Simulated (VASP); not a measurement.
Data:

```
PbTe
1.0
    5.30811     0.00000     0.00000
   -2.65406     4.59696     0.00000
    0.00000     0.00000    14.05414
Pb Te
2 2
Direct
  0.33333   0.66667   0.25000
  0.66667   0.33333   0.75000
  0.33333   0.66667   0.75000
  0.66667   0.33333   0.25000
```

These are r2SCAN meta-GGA, VASP's PBE PAW potentials (set 64) (plane waves; VASP 6.6.1) values and carry that method's errors. Run with 400 eV cut-off, 6×6×2 Γ-centred mesh, tetrahedra with Blöchl corrections, potentials Pb_d Te.

The cell is a hypothetical h-BN-type stacking of flat PbTe layers, not the rock-salt phase of real PbTe. Unless said otherwise, spin-orbit coupling is left out, though it shifts the bands of the heavy elements here.

Problem. Tabulate the total density of states (states/eV per cell) against energy (eV; zero at the valence-band maximum or, without a gap, the Fermi level).

Solution. 
```
E (eV) | DOS (states/eV)
    -9.98 |  0.00
    -9.79 |  0.00
    -9.59 |  0.00
    -9.50 |  0.00
    -9.31 |  0.00
    -9.11 | # 0.27
    -8.92 | ########### 4.56
    -8.73 | ######## 3.28
    -8.63 | ####### 2.98
    -8.44 | ###### 2.37
    -8.24 | #### 1.75
    -8.05 | ### 1.38
    -7.86 | ### 1.25
    -7.66 | ### 1.11
    -7.57 | ### 1.05
    -7.37 | ### 1.08
    -7.18 | # 0.57
    -6.99 |  0.07
    -6.79 |  0.00
    -6.70 |  0.00
    -6.50 |  0.00
    -6.31 |  0.00
    -6.12 |  0.00
    -5.93 |  0.00
    -5.83 |  0.00
    -5.64 |  0.00
    -5.44 |  0.00
    -5.25 |  0.00
    -5.06 |  0.00
    -4.96 |  0.00
    -4.77 |  0.00
    -4.57 |  0.00
    -4.38 |  0.00
    -4.19 |  0.00
    -3.99 |  0.00
    -3.90 |  0.00
    -3.70 |  0.06
    -3.51 | ####### 3.04
    -3.32 | ########### 4.65
    -3.12 | ############## 5.60
    -3.03 | ########### 4.42
    -2.84 | ####### 2.80
    -2.64 | ###### 2.32
    -2.45 | # 0.40
    -2.26 | ##### 2.03
    -2.16 | ######### 3.56
    -1.97 | ############ 4.77
    -1.77 | ################ 6.46
    -1.58 | ############################## 12.4
    -1.39 | ######### 3.60
    -1.19 | ######## 3.16
    -1.10 | ####### 2.95
    -0.90 | ###### 2.53
    -0.71 | #### 1.74
    -0.52 | ### 1.23
    -0.32 | ## 0.77
    -0.23 | # 0.54
    -0.03 |  0.09
     0.16 |  0.00
     0.35 |  0.20
     0.54 | ##################### 8.62
     0.64 | ########### 4.54
     0.83 | ######## 3.21
     1.03 | ###### 2.36
     1.22 | #### 1.75
     1.41 | #### 1.54
     1.51 | ### 1.44
     1.70 | ##### 1.87
     1.90 | ################## 7.41
     2.09 | ####### 2.91
     2.28 | ############## 5.91
     2.48 | ###### 2.61
     2.57 | ##### 1.95
     2.77 | ### 1.44
     2.96 | ## 0.92
     3.15 | # 0.41
     3.34 |  0.01
     3.44 |  0.00
     3.63 |  0.00
     3.83 |  0.00
```
Within 2 eV below the valence-band maximum the largest weight inside VASP's projection spheres is Te p. Only 24 bands were computed, so the DOS is incomplete towards the top of the table, and its fall to zero there marks the end of the computed bands, not a gap.

The cell holds two flat layers, evenly spaced along c, and was built from a generated structure.
